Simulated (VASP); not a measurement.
Energy against volume of Be₂C (antifluorite). All values below come from AM05 GGA, VASP's PBE PAW potentials (set 64) (plane waves; VASP). Run with 520 eV cut-off, 9×9×9 Γ-centred mesh, Gaussian smearing of 0.050 eV, potentials Be C.

```tsv
V (Å³/atom)	E (eV/atom)
6.502	-6.00985
6.703	-6.01364
6.904	-6.00973
7.105	-5.99908
```

### Question
Fit these four points and predict the energy of the run at 6.301 Å³/atom.

### Answer
A cubic in V^(−2/3), the third-order Birch-Murnaghan form, passes through the four points with V0 = 6.70 Å³/atom and B0 = 205 GPa, and gives -5.9972 eV/atom there. The run gave -5.9972 eV/atom, -0.0 meV/atom from the fit; all five points give B0 = 205 GPa.

The compound is Be2C in the antifluorite structure. It was relaxed first.
